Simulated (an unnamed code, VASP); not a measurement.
# Au: VASP beside the unnamed code

One calculation is typed for both programs; each brings its own data sets. How far apart do they land? The structure shown is the end of the unnamed-code relaxation below.

Main program and level: unnamed code; plane waves, with VASP 6.6.1 beside it; PBEsol.

### 1. The starting structure

It takes space group I4/mmm (No. 139, tetragonal). Conventional cell: a = 2.861 Å, b = 2.861 Å, c = 4.165 Å, α = 90.00°, β = 90.00°, γ = 90.00°. Au has 12 Au at 2.86 to 2.90 Å nearest.

### 2. The unnamed code: relaxation, PBEsol

The unnamed code runs on its PAW soft_1 files.

This run makes the geometry at which the two programs are then compared.

input.yaml reads:

```yaml
crystal:
  lattice:
    - [2.87301673, 0.0, 0.0]
    - [0.0, 2.87301673, 0.0]
    - [0.0, 0.0, 4.16514654]
  atoms:
    - { symbol: Au, position: [0.0, 0.0, 0.0] }
    - { symbol: Au, position: [0.5, 0.5, 0.5] }
kpoints:
  mp_grid: { grid: [15, 15, 11] }
scf:
  occupations: { method: fermi_dirac, width: 0.05 }
hamiltonian:
  xc: pbesol
  pseudopotentials: { kind: paw, paw: { folder: soft_1 }, xc_functional: pbe }
basis:
  ecutwfc: 600
output:
  forces: true
  stress: true
relax:
  f_tol: 0.005
  max_steps: 70
  cell: { stress_tol: 0.02, p_target: 0, fix: [c, alpha, beta, gamma] }
```

On the command line:

```
dft run input.yaml --threads 4 --pin off --max-ram 10240MiB --backend cpu --events-out ev --progress --plain --runs-dir out
```

Numbers of over 12 decimals in the logs are rounded to 6 here.

The log of the run:

```text
Engine: dft, aarch64-unknown-linux-gnu
Pseudopotentials: kind: paw
Pseudopotential: Au, paw, valence charge 19, recommended cutoff 420 eV (normal), soft_1/Au.paw
Functional definition: PBEsol
  exchange = pbesol_x
  correlation = pbesol_c
Crystal: 2 atoms, lattice volume = 34.380 Å³
Basis set: ecut = 600 eV, 1141 PW (Γ), exchange–correlation on 48×48×72 points (8 copies of the dense FFT grid, shifted against one another)
Bands: 23, of which v1, the nominal top of the filled ones, is band 19 counted from 1 (18 counted from 0)
Symmetry: 32 space group operations
Space group: I4/mmm (ITA 139), of the structure as read, at distance tolerance 3.3e-5 Å
k-points: 216 of 2475
Non-local potential: Au, projectors of the file, l = 0: 3, l = 1: 2, l = 2: 2, l = 3: 1
PAW form: soft (Blöchl's): semilocal exchange-correlation on the pseudo side does not see the compensation charge
PAW frozen core: Au, regenerated for the run's functional, and the local potential with it (the file was generated under x = pbe(κ = 0.804, μ = 0.219515), c = pbe(β = 0.066725))
PAW one-centre angular grid: Au, 590 points (default); XC on 64 Gauss nodes
Initial density: superposition of atomic densities (chi_scale 0.1, normalization cell)
Initial wavefunctions: pseudopotential atomic-orbital guess
Functional: x = pbesol(κ = 0.804, μ = 0.123457), c = pbesol(β = 0.046)
SCF iter   1: F=—  HF=-26018.331091 eV  |F-HF|=—  |Δ(HF+E_count)|=         —  Δρ=7.43e-2  dr2=2.11e0  ethr=3.10e-3  ⟨swp⟩=4.5  Hψ=18687  notcnv=0
preconditioner: auto → Kerker (q_TF=auto, 2.774 Å⁻¹)  [metal: Δε(μ)=0.019 eV  Ē_g=10.461 eV  σ=0.050 eV  W_gap=0.09  n_scr=14 (ndim 8)  ℏωp=29.7 eV  f_vac=0.000  D(μ)=0.56/eV (n_scr^D=2)]
SCF iter   2: F=—  HF=-26017.807319 eV  |F-HF|=—  |Δ(HF+E_count)|=   5.24e-1  Δρ=3.31e-2  dr2=4.05e-1  ethr=3.10e-3  ⟨swp⟩=2.8  Hψ=9627  notcnv=0  defer=12
SCF iter   3: F=—  HF=-26017.684172 eV  |F-HF|=—  |Δ(HF+E_count)|=   1.23e-1  Δρ=7.99e-3  dr2=1.29e-2  ethr=1.07e-3  ⟨swp⟩=2.0  Hψ=7978  notcnv=0  defer=12
SCF iter   4: F=—  HF=-26017.685802 eV  |F-HF|=—  |Δ(HF+E_count)|=   1.63e-3  Δρ=1.37e-3  dr2=3.57e-4  ethr=3.39e-5  ⟨swp⟩=2.3  Hψ=10328  notcnv=0  defer=12
SCF iter   5: F=—  HF=-26017.685872 eV  |F-HF|=—  |Δ(HF+E_count)|=   6.99e-5  Δρ=2.97e-4  dr2=3.22e-5  ethr=9.40e-7  ⟨swp⟩=2.0  Hψ=8971  notcnv=0  defer=12
SCF iter   6: F=—  HF=-26017.685872 eV  |F-HF|=—  |Δ(HF+E_count)|=   1.88e-7  Δρ=6.94e-5  dr2=1.51e-6  ethr=8.47e-8  ⟨swp⟩=2.1  Hψ=7102  notcnv=0  defer=12
SCF iter   7: F=-26017.685872 eV  HF=-26017.685872 eV  |F-HF|=2.55e-11  |Δ(HF+E_count)|=   9.00e-8  Δρ=8.74e-6  dr2=1.75e-8  ethr=2.63e-10  ⟨swp⟩=4.0  Hψ=16490  notcnv=0
SCF 1 converged in 7 iterations: F = -26017.685872 eV  dr2 = 1.75e-8
  greatest PAW one-centre occupation: 1.000 electrons in one spin orbital (limit 2), on the Au atom at site 1 (counted from 0), in its partial waves of l = 0
relax step   1: F+E_penalty+E_count = -26017.68587189 eV  Δ(F+E_penalty+E_count) = +0.000e0 eV  max|allowed force component| = 9.417e-30 eV/Å  Δτ_max = 0.0000 Å  P = -1.774 GPa  Ω = 34.380 Å³  fix = [c, alpha, beta, gamma]  reactions: c -2.254 GPa  (7 SCF iters, dr2 threshold 1.00e-7 eV, accepted)
[...]
relax step   2: F+E_penalty+E_count = -26017.68364021 eV  Δ(F+E_penalty+E_count) = +2.232e-3 eV  max|allowed force component| = 3.155e-30 eV/Å  Δτ_max = 0.0000 Å  P = +2.135 GPa  Ω = 33.638 Å³  energy of the carried Pulay correction = +1.814e-5 eV  fix = [c, alpha, beta, gamma]  (5 SCF iters, dr2 threshold 2.00e-7 eV, rejected (line search))
[...]
relax step   3: F+E_penalty+E_count = -26017.68727329 eV  Δ(F+E_penalty+E_count) = -1.401e-3 eV  max|allowed force component| = 1.637e-29 eV/Å  Δτ_max = 0.0000 Å  P = -0.388 GPa  Ω = 34.103 Å³  energy of the carried Pulay correction = +6.687e-6 eV  fix = [c, alpha, beta, gamma]  reactions: c -1.031 GPa  (8 SCF iters, accepted)
[...]
relax step   4: F+E_penalty+E_count = -26017.68727606 eV  Δ(F+E_penalty+E_count) = -2.768e-6 eV  max|allowed force component| = 3.550e-29 eV/Å  Δτ_max = 0.0000 Å  P = -0.326 GPa  Ω = 34.091 Å³  energy of the carried Pulay correction = +6.977e-6 eV  fix = [c, alpha, beta, gamma]  reactions: c -0.978 GPa  (3 SCF iters, dr2 threshold 1.09e-8 eV, accepted)
[...]
relax step   5: F+E_penalty+E_count = -26017.68726756 eV  Δ(F+E_penalty+E_count) = +8.504e-6 eV  max|allowed force component| = 1.972e-30 eV/Å  Δτ_max = 0.0000 Å  P = -0.326 GPa  Ω = 34.091 Å³  fix = [c, alpha, beta, gamma]  reactions: c -0.978 GPa  stress off target by 8.34e-4 GPa on what of the cell is left free  SCF on the basis re-selected at this cell (its energy is not comparable with the rows above)  (4 SCF iters)
basis re-selected at this cell: Δ(F+E_penalty+E_count) = +8.504e-6 eV, ΔP = -0.000 GPa vs the last step (what re-selecting the basis moved, of the pressure what is left beyond the Pulay correction that the steps carried, after the strain that the cell walked since its last selection, with what the two solves' SCF thresholds leave and, on support functions, any second-order correction that the steps lacked; it is no m [...]
SCF converged after 4 iterations
Free energy (F): -26017.687268 eV
Harris-Foulkes:  -26017.687268 eV  (|F-HF|=2.18e-11)
Internal energy: -26017.682322 eV  (E = F + TS)
E sigma→0 (E₀):  -26017.684795 eV
Entropy (-TS):   -0.004945 eV (-2.473 meV/atom)
Fermi energy:    20.436160 eV
--- Per-component energies (eV) ---
  E_band       = -424.011044
  E_kinetic    = 1155.625031
  E_local      = -3404.183408  (includes V_loc(G=0)·N_el)
  E_nonlocal   = 202.915391
  E_hartree    = 1469.927931
  E_xc         = -428.059043
  E_vxc        = -521.906947  (∫ρ·V_xc dr)
  E_paw        = -19180.700670  (= ΣΔE_a)
  E_vpaw       = -796.316747  (= ΣTr[D̂ρ^β])
  E_aug_tail   = -0.000234  (compensation charges beyond the density's cutoff)
  E_ewald      = -5833.826375
  E_core_change = 0.619054  (= ΣΔE_core)
  E_smearing   = -0.004945  (= −TS)
  E_closure    = 0.000000  (closes the sum)
  Σ components = -26017.687268   (vs F -26017.687268, Δ=0.00e0)
--- Forces (eV/Å), atoms counted from 1 ---
  atom   1  Au     0.00000000    -0.00000000    -0.00000000
  atom   2  Au     0.00000000    -0.00000000    -0.00000000
  max |Σ_I F_I| component: 1.48e-28 eV/Å
--- Stress (GPa, compression-positive) ---
       -0.000834      -0.000000      -0.000000
       -0.000000      -0.000834      -0.000000
       -0.000000      -0.000000      -0.977595
  P = ⅓ Tr σ = -0.3264 GPa (-3.264 kbar)
--- Relaxed structure (4 steps of the walk, 3 accepted, 1 SCFs on fresh bases) ---
  F+E_penalty+E_count = -26017.68726756 eV   max|allowed force component| = 1.972e-30 eV/Å   (the final SCF, on the basis selected at the relaxed cell)
  cell:  # Å, volume = 34.0914 Å³
    - [2.860932, 0, 0.0]
    - [0, 2.860932, 0.0]
    - [0.0, 0.0, 4.16514654]
  atoms:
    - { symbol: Au, position: [0.0, 0.0, 0.0] }
    - { symbol: Au, position: [0.500000, 0.500000, 0.5] }
```

Run time: 14 s. Hardware: 4 threads of Arm Neoverse V1, shared host; peak memory 0.51 GiB.

In the SCF lines HF is the Harris–Foulkes energy and dr2 the Hartree energy of the density residual, in eV; the loop may stop once dr2 is under the threshold and the program's other checks hold. Hψ counts applications of the Hamiltonian.

### 3. VASP: single point, PBEsol

The same cell, functional, mesh and smearing now go to VASP, with its own data sets.

Lines of VASP's logs that name or quote its potential files are left out.

INCAR reads:

```
PREC = Accurate ; ENCUT = 520
EDIFF = 1E-6 ; ISMEAR = -1
SIGMA = 0.05 ; LREAL = F
LASPH = T ; NELM = 60
ALGO = Normal ; ISIF = 2
LWAVE = F ; LCHARG = F
GGA = PS ; NBANDS = 18
```

POSCAR reads:

```
Au
1.0
    2.8609319900      0.0000000000      0.0000000000
    0.0000000000      2.8609319900      0.0000000000
    0.0000000000      0.0000000000      4.1651465400
Au
2
Direct
    0.0000000000      0.0000000000      0.0000000000
    0.5000000000      0.5000000000      0.5000000000
```

KPOINTS reads:

```
regular mesh
0
Gamma
  15 15 11
```

The projector-augmented-wave data sets are Au (PBE family, release 64).

On the command line:

```
mpirun -np 1 vasp_std > vasp.out
```

The log of the run:

```text
[banner, memory and clock lines left out]
POSCAR found type information on POSCAR Au
 POSCAR found :  1 types and       2 ions
|                                                                             |
|                                                                             |
|     You enforced a specific xc type in the INCAR file but a different       |
|     [... a line on the potential file left out ...]
|     I HOPE YOU KNOW WHAT YOU ARE DOING!                                     |
|                                                                             |

 LDA part: xc-table for (Slater+PW92), standard interpolation
 POSCAR, INCAR and KPOINTS ok, starting setup
 FFT: planning ... GRIDC
 FFT: planning ... GRID_SOFT
 FFT: planning ... GRID
 WAVECAR not read
 entering main loop
N       E                     dE             d eps       ncg     rms          rms(c)
DAV:   1     0.122037625232E+03    0.12204E+03   -0.11530E+04  8032   0.117E+03
DAV:   2    -0.642772289705E+01   -0.12847E+03   -0.12226E+03  8256   0.259E+02
DAV:   3    -0.852081619544E+01   -0.20931E+01   -0.20823E+01  8986   0.337E+01
DAV:   4    -0.853015039167E+01   -0.93342E-02   -0.93332E-02  8600   0.240E+00
DAV:   5    -0.853023250840E+01   -0.82117E-04   -0.82116E-04  8714   0.237E-01    0.135E+01
DAV:   6    -0.790196586948E+01    0.62827E+00   -0.11549E+00  8136   0.986E+00    0.837E+00
DAV:   7    -0.785618108214E+01    0.45785E-01   -0.11870E-01  8762   0.313E+00    0.361E+00
DAV:   8    -0.785048957430E+01    0.56915E-02   -0.90512E-03  8354   0.805E-01    0.446E-01
DAV:   9    -0.785045357041E+01    0.36004E-04   -0.46383E-05  8826   0.587E-02    0.201E-02
DAV:  10    -0.785046146464E+01   -0.78942E-05   -0.18777E-06  7672   0.136E-02    0.379E-03
DAV:  11    -0.785046149602E+01   -0.31377E-07   -0.23325E-07  4450   0.399E-03
   1 F= -.78504615E+01 E0= -.78479873E+01  d E =-.494848E-02
```

From OUTCAR (step 3):

```text
 ion  position               nearest neighbor table
   1  0.000  0.000  0.000-   2 2.90   2 2.90   2 2.90   2 2.90   2 2.90   2 2.90   2 2.90   2 2.90

   2  0.500  0.500  0.500-   1 2.90   1 2.90   1 2.90   1 2.90   1 2.90   1 2.90   1 2.90   1 2.90

   2 primitive cells build up your supercell.

   2 primitive cells build up your supercell.

----------------------------------------------------------------------------------------

  volume of cell :      17.0457

  direct lattice vectors                    reciprocal lattice vectors
     1.430465995 -1.430465995 -2.082573270     0.349536446  0.000000000 -0.240087591
    -1.430465995  1.430465995 -2.082573270    -0.000000000  0.349536446 -0.240087591
     1.430465995  1.430465995  2.082573270     0.349536446  0.349536446  0.000000000

 Following reciprocal coordinates:
            Coordinates               Weight
  0.000000  0.000000  0.000000      1.000000
  0.066667  0.000000  0.000000      4.000000
  0.133333  0.000000  0.000000      4.000000
  0.200000  0.000000  0.000000      4.000000
  0.266667  0.000000  0.000000      4.000000
  0.333333  0.000000  0.000000      4.000000
  0.400000  0.000000  0.000000      4.000000
  0.466667  0.000000  0.000000      4.000000
  0.066667  0.066667  0.000000      4.000000
  0.133333  0.066667  0.000000      8.000000
  0.200000  0.066667  0.000000      8.000000
  0.266667  0.066667  0.000000      8.000000
  0.333333  0.066667  0.000000      8.000000
  0.400000  0.066667  0.000000      8.000000
  0.466667  0.066667  0.000000      8.000000
[...]
13      15.5271      0.00000
     14      15.9610      0.00000
     15      21.2106      0.00000
     16      22.8793      0.00000
     17      23.0166      0.00000
     18      27.2511      0.00000

 k-point    14 :       0.4000    0.0667    0.0000
  band No.  band energies     occupation
      1       2.4201      2.00000
      2       3.3825      2.00000
      3       3.8384      2.00000
      4       4.1085      2.00000
      5       4.2015      2.00000
      6       4.5621      2.00000
      7       5.6897      2.00000
      8       5.7915      2.00000
      9       5.8545      2.00000
     10       6.7140      2.00000
     11       7.7554      2.00000
     12      10.8306      0.00000
     13      16.1587      0.00000
     14      16.9914      0.00000
     15      19.5496      0.00000
     16      21.5752      0.00000
     17      23.9421      0.00000
     18      26.1759      0.00000

 k-point    15 :       0.4667    0.0667    0.0000
  band No.  band energies     occupation
      1       3.0260      2.00000
      2       3.3845      2.00000
      3       3.8456      2.00000
      4       3.9631      2.00000
      5       4.1739      2.00000
      6       4.3421      2.00000
      7       5.7112      2.00000
      8       5.7665      2.00000
      9       6.0976      2.00000
     10       6.4100      2.00000
     11       8.6662      2.00000
     12       9.7064      0.00127
     13      16.8733      0.00000
     14      18.0475      0.00000
     15      18.5054      0.00000
     16      20.0457      0.00000
     17      24.7591      0.00000
     18      25.4083      0.00000

 k-point    16 :       0.1333    0.1333    0.0000
  band No.  band energies     occupation
      1       0.1797      2.00000
      2       2.7080      2.00000
      3       2.9850      2.00000
      4       4.2682      2.00000
      5       4.8200      2.00000
      6       5.0273      2.00000
      7       5.7555      2.00000
      8       5.7779      2.00000
      9       6.2510      2.00000
     10       6.6808      2.00000
     11       7.6203      2.00000
     12      12.3482      0.00000
     13      14.0801      0.00000
     14      18.3496      0.00000
     15      18.9551      0.00000
     16      24.7398      0.00000
     17      26.1020      0.00000
     18      26.7641      0.00000

 [... further k-points ...]

------------------------ aborting loop because EDIFF is reached ----------------------------------------

  FORCE on cell =-STRESS in cart. coord.  units (eV):
  Direction    XX          YY          ZZ          XY          YZ          ZX
  --------------------------------------------------------------------------------------
  augment   135.25797   135.25798   135.38419     0.00000    -0.00000     0.00000
  -------------------------------------------------------------------------------------
  Total       -0.0583700     -0.0583700     -0.2627320      0.0000000      0.0000000      0.0000000
  in kB       -2.7431847     -2.7431847    -12.3474768      0.0000000      0.0000000      0.0000000
  external PRESSURE =      -5.9446154 kB  Pullay stress =       0.0000000 kB

 VOLUME and BASIS-vectors are now :
 -----------------------------------------------------------------------------
  energy-cutoff  :      520.00
  volume of cell :       34.09
      direct lattice vectors                 reciprocal lattice vectors
     2.860931990  0.000000000  0.000000000     0.349536446  0.000000000  0.000000000
     0.000000000  2.860931990  0.000000000     0.000000000  0.349536446  0.000000000
     0.000000000  0.000000000  4.165146540     0.000000000  0.000000000  0.240087591

 POSITION                                       TOTAL-FORCE (eV/Angst)
 -----------------------------------------------------------------------------------
      0.00000      0.00000      0.00000        -0.000000      0.000000      0.000000
      1.43047      1.43047      2.08257         0.000000     -0.000000     -0.000000
 -----------------------------------------------------------------------------------
    total drift:                                0.000000      0.000000     -0.000000

  FREE ENERGIE OF THE ION-ELECTRON SYSTEM (eV)
  ---------------------------------------------------
  free  energy   TOTEN  =        -7.8504614960 eV

  energy  without entropy=       -7.8455130204  energy(sigma->0) =       -7.84798726

[... 8 further parts left out ...]
```

The run ends at a pressure of -0.59 GPa.

### 4. Side by side

Known differences besides the potentials themselves: the data sets hold 38 valence electrons in the unnamed code (on its PAW soft_1 files) and 22 in VASP; the cutoff is 600 eV in the unnamed code and 520 eV in VASP; the unnamed code makes its cores anew for this functional, VASP keeps those of its PBE data sets; the unnamed code's pressure holds a Pulay correction, VASP's none. Total energies have different zeros and are not compared.

The two programs side by side:

```
      quantity  unnamed  VASP  difference
pressure (GPa)   -0.33  -0.59       +0.27
```

### 5. Results

| Property | Result |
| --- | --- |
| difference in pressure (single point, PBEsol) | 0.27 GPa |

In words: The difference in pressure is 0.27 GPa (single point, PBEsol), within the 1 GPa picked in this series as the mark of a large difference. The data sets hold unlike numbers of valence electrons (38 in the unnamed code and 22 in VASP), so part of the differences may come from the potentials. Such differences can come from data sets, numerical settings and the points named under the comparisons, not from the functional's error against experiment.

[Lines on the potential files, build, host, timing and source positions are cut from VASP's logs without a mark.]

[Logs are printed without paths, hosts, clocks, repeated set-up lines and the standing remarks that a program may print on its own settings, such as how far it seeks lower states.]

[Hosts, paths, dates, database ids (printed as entryN), source tags and the programs' standing remarks are cut or masked in the printed files.]

[VASP runs that did not converge can be left out without a line of their own.]
